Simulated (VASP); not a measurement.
# Sn4HS8Cl in VASP: notebook

The runs below take Sn4HS8Cl through single point, with PBE+D3(BJ).

All numbers are computed with VASP 6.6.1; they aren't measurements. Logs are shortened: lines on timing, memory, paths and dates and some standing lists are left out, and cuts for length are marked.

## 1. The structure

The cell holds a slab with vacuum, 14 atoms: a = 7.400 Å, b = 7.400 Å, c = 15.900 Å, α = 90.00°, β = 90.00°, γ = 120.00°.

The cell was built by a generator and needn't be a form met in nature.

## 2. Single point, PBE+D3(BJ)

INCAR reads:

```
SYSTEM = Sn4HS8Cl
PREC = Accurate ; ENCUT = 520
EDIFF = 1E-7 ; ISMEAR = 0
SIGMA = 0.05 ; LREAL = .FALSE.
LASPH = .TRUE. ; NELM = 100
ALGO = Fast ; ISIF = 2
LWAVE = .FALSE. ; LCHARG = .FALSE.
GGA = PE ; IVDW = 12
NBANDS = 69
```

KPOINTS reads:

```
Automatic mesh
0
G
  2 2 1
  0 0 0
```

POSCAR reads:

```
Sn4HS8Cl
1.0
    7.4000000000      0.0000000000      0.0000000000
   -3.7000000000      6.4085880000      0.0000000000
    0.0000000000      0.0000000000     15.9000000000
Sn S Cl H
4 8 1 1
Direct
    0.0084520745      0.0080800950      0.1534969182
    0.0090525621      0.5104375566      0.1529097484
    0.5061045432      0.0075036810      0.1528654088
    0.5083196247      0.5081595197      0.1537191195
    0.3417007824      0.1747896729      0.2457873585
    0.1744497500      0.3416816622      0.0613796855
    0.3411113790      0.6754330283      0.2456730189
    0.1743266871      0.8422814823      0.0601910692
    0.8410123210      0.1754924798      0.2452883019
    0.6753805054      0.3412229028      0.0611069182
    0.8416931196      0.6747711040      0.2457642767
    0.6748692867      0.8420731681      0.0613649686
   -0.0159972986      1.0319856730      0.4439951572
   -0.0831638888      1.0950941143      0.3812381132
```

Potentials or basis: VASP PAW PBE potentials, release 64 (Sn_d, S, Cl, H).

The run is started by

```bash
cat potpaw_PBE.64/Sn_d/POTCAR potpaw_PBE.64/S/POTCAR potpaw_PBE.64/Cl/POTCAR potpaw_PBE.64/H/POTCAR > POTCAR
mpirun -np 1 vasp_std > vasp.out
```

OUTCAR:

```text
SYSTEM = Sn4HS8Cl
   PREC = Accurate
   ENCUT = 520
   EDIFF = 1E-7
   ISMEAR = 0
   LREAL = .FALSE.
   LASPH = .TRUE.
   NELM = 100
   ISIF = 2
   GGA = PE
   IVDW = 12
 IVDW          = 12

 ion  position               nearest neighbor table
   1  0.008  0.008  0.153-   5 2.59  11 2.59   6 2.59  12 2.59   8 2.59   9 2.60   3 3.68   2 3.68
                             4 3.70   4 3.70   2 3.72   3 3.72
   2  0.009  0.510  0.153-   8 2.59  11 2.59  10 2.59   6 2.59   7 2.59   9 2.60   3 3.68   1 3.68
                             4 3.70   4 3.70   1 3.72   3 3.72
   3  0.506  0.008  0.153-   8 2.59   5 2.59  10 2.59  12 2.59   7 2.59   9 2.60   2 3.68   1 3.68
                             4 3.70   4 3.70   1 3.72   2 3.72
   4  0.508  0.508  0.154-  11 2.59   5 2.59   7 2.59   6 2.59  12 2.60  10 2.60   3 3.70   2 3.70
                             1 3.70   1 3.70   2 3.70   3 3.70
   5  0.342  0.175  0.246-   3 2.59   4 2.59   1 2.59
   6  0.174  0.342  0.061-   2 2.59   1 2.59   4 2.59
   7  0.341  0.675  0.246-   2 2.59   3 2.59   4 2.59
   8  0.174  0.842  0.060-   3 2.59   2 2.59   1 2.59
   9  0.841  0.175  0.245-   1 2.60   2 2.60   3 2.60
  10  0.675  0.341  0.061-   3 2.59   2 2.59   4 2.60
  11  0.842  0.675  0.246-   2 2.59   4 2.59   1 2.59
  12  0.675  0.842  0.061-   3 2.59   1 2.59   4 2.60
  13  0.984  0.032  0.444-  14 1.30
  14  0.917  0.095  0.381-  13 1.30

  LATTYP: Found a hexagonal cell.
 ALAT       =     7.4000000000
 C/A-ratio  =     2.1486486486

  Lattice vectors:

 A1 = (   7.4000000000,   0.0000000000,   0.0000000000)
 A2 = (  -3.7000000000,   6.4085880000,   0.0000000000)
 A3 = (   0.0000000000,   0.0000000000,  15.9000000000)

Analysis of symmetry for initial positions (statically):
=====================================================================
 Subroutine PRICEL returns:
 Original cell was already a primitive cell.

 Routine SETGRP: Setting up the symmetry group for a
 hexagonal supercell.

 Subroutine GETGRP returns: Found  1 space group operations
 (whereof  1 operations were pure point group operations)
 out of a pool of 24 trial point group operations.

The static configuration has the point symmetry C_1 .

Analysis of symmetry for dynamics (positions and initial velocities):
=====================================================================
 Subroutine PRICEL returns:
 Original cell was already a primitive cell.

 Routine SETGRP: Setting up the symmetry group for a
 hexagonal supercell.

 Subroutine GETGRP returns: Found  1 space group operations
 (whereof  1 operations were pure point group operations)
 out of a pool of 24 trial point group operations.

The dynamic configuration has the point symmetry C_1 .
[... 123 lines left out ...]
  volume/ion in A,a.u.               =      53.86       363.46
  Fermi-wavevector in a.u.,A,eV,Ry     =   0.866996  1.638385 10.227256  0.751682
  Thomas-Fermi vector in A             =   1.985466
   LORBIT       =      0    0 simple, 1 ext, 2 COOP (PROOUT), +10 PAW based schemes
   GGA     = PE    functional components
   LHFCALC =     F    Hartree Fock is set to
   AEXX    =    0.0000 exact exchange contribution
   IVDW    =    12    specifies the selected vdW correction
   LEPSILON=     F    determine dielectric tensor
   LRPA    =     F    only Hartree local field effects (RPA)
 non-spin polarized calculation
 RMM-DIIS sequential band-by-band and
 Gauss-broadening in eV      SIGMA  =   0.05
  energy-cutoff  :      520.00
  volume of cell :      754.03
 maximum number of plane-waves:     20346
 NGX is ok and might be reduce to    56
   NGX = 27   NGY = 27   NGZ = 59

 number of electron     112.0000012 magnetization

 Free energy of the ion-electron system (eV)
  ---------------------------------------------------
  ext. energy  EPLUGINS =         0.00000000
  ---------------------------------------------------
  free energy    TOTEN  =       -58.71358833 eV

  energy without entropy =      -58.71358833  energy(sigma->0) =      -58.71358833

 E-fermi :  -2.4472     XC(G=0):  -4.5784

 val. band max:       -2.7069551829   @ k =   0.5000   0.5000   0.0000
 cond. band min:      -1.0672373761   @ k =   0.0000   0.0000   0.0000
 fundamental gap:      1.6397178068
 Fermi energy:        -2.4472229046

 k-point     1 :       0.0000    0.0000    0.0000
  band No.  band energies     occupation
      1     -23.4887      2.00000
      2     -23.4791      2.00000
      3     -23.4784      2.00000
      4     -23.4133      2.00000
      5     -23.4122      2.00000
      6     -23.3917      2.00000
[... 273 lines left out ...]
     67       3.6641      0.00000
     68       3.7392      0.00000
 [bands above 68 left out]

------------------------ aborting loop because EDIFF is reached ----------------------------------------

 Edisp (eV)   -2.91139

 E8    (eV) :    -1.2522

  FORCE on cell =-STRESS in cart. coord.  units (eV):
  Direction    XX          YY          ZZ          XY          YZ          ZX
  --------------------------------------------------------------------------------------
  -------------------------------------------------------------------------------------
  Total      -1.62734    -1.50525    -0.33253     0.09866     0.04254    -0.06389
  in kB      -3.45778    -3.19837    -0.70657     0.20963     0.09040    -0.13576
  external pressure =       -2.45 kB  Pullay stress =        0.00 kB

 VOLUME and BASIS-vectors are now :
 -----------------------------------------------------------------------------
  energy-cutoff  :      520.00
  volume of cell :      754.03
      direct lattice vectors                 reciprocal lattice vectors
     7.400000000  0.000000000  0.000000000     0.135135135  0.078020307  0.000000000
    -3.700000000  6.408588000  0.000000000     0.000000000  0.156040613  0.000000000
     0.000000000  0.000000000 15.900000000     0.000000000  0.000000000  0.062893082

 POSITION                                       TOTAL-FORCE (eV/Angst)
 -----------------------------------------------------------------------------------
      0.03265      0.05178      2.44060        -0.004500      0.002583     -0.000111
     -1.82163      3.27118      2.43126         0.002568     -0.002535      0.003860
      3.71741      0.04809      2.43056         0.005485      0.000330      0.008565
      1.88137      3.25659      2.44413        -0.002110      0.001904     -0.003065
      1.88186      1.12016      3.90802         0.000635     -0.002691     -0.009303
      0.02671      2.18970      0.97594         0.004406      0.001272      0.001971
      0.02512      4.32857      3.90620        -0.001689      0.001622     -0.002060
     -1.82642      5.39784      0.95704        -0.001995     -0.001195      0.002683
      5.57417      1.12466      3.90008        -0.004259     -0.001804     -0.004722
      3.73529      2.18676      0.97160        -0.003160      0.001899      0.005294
      3.73188      4.32433      3.90765         0.002318      0.002404     -0.005817
      1.87836      5.39650      0.97570         0.001451     -0.005594      0.002790
      7.16327      0.20498      7.05952        -0.063049      0.032421     -0.087278
      6.43274      0.60942      6.06169         0.063899     -0.030616      0.087192
 -----------------------------------------------------------------------------------
    total drift:                               -0.000134      0.000160      0.002857

  FREE ENERGIE OF THE ION-ELECTRON SYSTEM (eV)
  ---------------------------------------------------
  free  energy   TOTEN  =       -61.6249766017 eV

  energy  without entropy=      -61.6249766017  energy(sigma->0) =      -61.62497660
```

OSZICAR:

```text
N       E                     dE             d eps       ncg     rms          rms(c)
DAV:   1     0.105390718223E+04    0.10539E+04   -0.47383E+04   632   0.146E+03
DAV:   2     0.982279513757E+02   -0.95568E+03   -0.92544E+03   672   0.338E+02
DAV:   3    -0.526345033972E+02   -0.15086E+03   -0.14870E+03   662   0.160E+02
[... 18 lines left out ...]
RMM:  22    -0.587135852737E+02   -0.11310E-05   -0.13043E-07   443   0.141E-03    0.606E-04
RMM:  23    -0.587135873663E+02   -0.20926E-05   -0.29331E-07   509   0.142E-03    0.596E-04
RMM:  24    -0.587135877314E+02   -0.36510E-06   -0.61672E-08   394   0.967E-04    0.299E-04
RMM:  25    -0.587135883109E+02   -0.57951E-06   -0.12950E-07   462   0.965E-04    0.264E-04
RMM:  26    -0.587135883257E+02   -0.14797E-07   -0.62933E-08   373   0.705E-04
   1 F= -.61624977E+02 E0= -.61624977E+02  d E =-.267330E-13
```

stdout:

```text
POSCAR found type information on POSCAR SnS ClH
 POSCAR found :  4 types and      14 ions
 scaLAPACK will be used
 LDA part: xc-table for (Slater+PW92), standard interpolation
 POSCAR, INCAR and KPOINTS ok, starting setup
 FFT: planning ... GRIDC
 FFT: planning ... GRID_SOFT
 FFT: planning ... GRID
 WAVECAR not read
 entering main loop
 num prob  num prob RMM:  21    -0.587135841427E+02   -0.38049E-05   -0.77285E-07   513   0.198E-03    0.981E-04
 num prob  num prob  num prob  num prob RMM:  22    -0.587135852737E+02   -0.11310E-05   -0.13043E-07   443   0.141E-03    0.606E-04
 num prob RMM:  24    -0.587135877314E+02   -0.36510E-06   -0.61672E-08   394   0.967E-04    0.299E-04
```

Wall time 4.9 min (1 thread of Intel Xeon 6975P-C (Granite Rapids), shared host); peak memory 0.83 GiB.

Results:

* Free energy: -61.6250 eV
* Largest force: 0.112 eV/Å
* Band gap on the k mesh: 1.64 eV, indirect (least direct gap 1.71 eV)
* Dispersion energy per atom: -0.208 eV

Forces on the atoms (eV/Å):
```
Sn  -0.004  0.003  0.000
Sn   0.003 -0.003  0.004
Sn   0.005  0.000  0.009
Sn  -0.002  0.002 -0.003
S    0.001 -0.003 -0.009
S    0.004  0.001  0.002
S   -0.002  0.002 -0.002
S   -0.002 -0.001  0.003
S   -0.004 -0.002 -0.005
S   -0.003  0.002  0.005
S    0.002  0.002 -0.006
S    0.001 -0.006  0.003
Cl  -0.063  0.032 -0.087
H    0.064 -0.031  0.087
```

Levels at points of the mesh, in eV from the valence-band top:
| k point | band 53 | band 54 | band 55 | band 56 | band 57 | band 58 | band 59 | band 60 |
| --- | --- | --- | --- | --- | --- | --- | --- | --- |
| (0.00, 0.00, 0.00) | -0.19 | -0.18 | -0.07 | -0.07 | 1.64 | 1.65 | 1.65 | 2.41 |
| (0.50, 0.00, 0.00) | -0.21 | -0.16 | -0.02 | 0.00 | 2.60 | 2.61 | 2.76 | 2.77 |
| (0.00, 0.50, 0.00) | -0.21 | -0.16 | -0.02 | 0.00 | 2.60 | 2.61 | 2.76 | 2.77 |
| (0.50, 0.50, 0.00) | -0.24 | -0.17 | -0.02 | 0.00 | 2.59 | 2.61 | 2.77 | 2.77 |

Caveat: the k mesh is coarse (spacing up to 0.49 Å⁻¹), so the values aren't converged; spin-orbit coupling is left out, which moves the levels of the heavy elements.

(Part 1 of 2 ends here.)
